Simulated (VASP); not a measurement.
A run of VASP 6.6.1 is set up as follows.

Contents of run.py:

```python
from ase.calculators.vasp import Vasp
from ase.dft.bandgap import bandgap
from ase.io import read

atoms = read('Fe3Cl.cif')
atoms.set_initial_magnetic_moments([3.0, -3.0, 3.0, 0.0])
calc = Vasp(
    directory='calc',
    xc='r2scan',
    pp='PBE',
    setups='recommended',
    pp_version='54',
    prec='Accurate',
    encut=520,
    ediff=1e-06,
    ismear=-1,
    sigma=0.1,
    lreal=False,
    lasph=True,
    nelm=120,
    algo='Normal',
    isif=2,
    lwave=False,
    lcharg=False,
    ispin=2,
    lorbit=11,
    lmaxmix=4,
    ldautype=1,
    ldauprint=1,
    lmixtau=True,
    ivdw=12,
    vdw_s6=1.0,
    vdw_s8=0.78981345,
    vdw_a1=0.49484001,
    vdw_a2=5.73083694,
    ldau_luj={'Fe': {'L': 2, 'U': 4.5, 'J': 0.9}},
    kpts=[7, 7, 7],
    gamma=True,
)
atoms.calc = calc

print('energy (eV):', atoms.get_potential_energy())
print('free energy (eV):', atoms.get_potential_energy(force_consistent=True))
print('forces (eV/A):')
print(atoms.get_forces())
print('stress (eV/A^3, Voigt):', atoms.get_stress())
print('Fermi level (eV):', calc.get_fermi_level())
print('moment (muB):', atoms.get_magnetic_moment())
print('site moments (muB):', atoms.get_magnetic_moments())
gap, top, bottom = bandgap(calc)
print('band gap (eV):', gap, 'from (spin, k, band)', top, 'to', bottom)
```

Contents of Fe3Cl.cif:

```cif
data_Fe3Cl
_cell_length_a 4.84651002
_cell_length_b 4.84651002
_cell_length_c 4.84651002
_cell_angle_alpha 60.00000000
_cell_angle_beta 60.00000000
_cell_angle_gamma 60.00000000
_space_group_name_H-M_alt 'P1'
_space_group_name_Hall 'P 1'
_space_group_IT_number 1
loop_
_space_group_symop_operation_xyz
'x,y,z'
loop_
_atom_site_label
_atom_site_type_symbol
_atom_site_symmetry_multiplicity
_atom_site_Wyckoff_symbol
_atom_site_fract_x
_atom_site_fract_y
_atom_site_fract_z
_atom_site_occupancy
Fe1 Fe 1 a 0.7500000000 0.7500000000 0.7500000000 1
Fe2 Fe 1 a 0.2500000000 0.2500000000 0.2500000000 1
Fe3 Fe 1 a 0.0000000000 0.0000000000 0.0000000000 1
Cl1 Cl 1 a 0.5000000000 0.5000000000 0.5000000000 1
```

Potentials or basis: VASP PAW PBE potentials, release 54 (Fe, Cl).

Command:

```bash
$ python run.py
```

(1) Estimate the band gap on the k mesh.

(2) Predict the net moment.

Answers

(1) none (metal or under the smearing width).

(2) 3.45 μB per cell.

Caveat: the PAW data sets were made with another functional, which shifts forces and pressure a little.

Time and hardware: the r2SCAN+D3(BJ)+U single point behind this (4 atoms in its input) took 2.9 min on one MPI rank of Intel Xeon 6975P-C (Granite Rapids). The host was shared with other jobs.
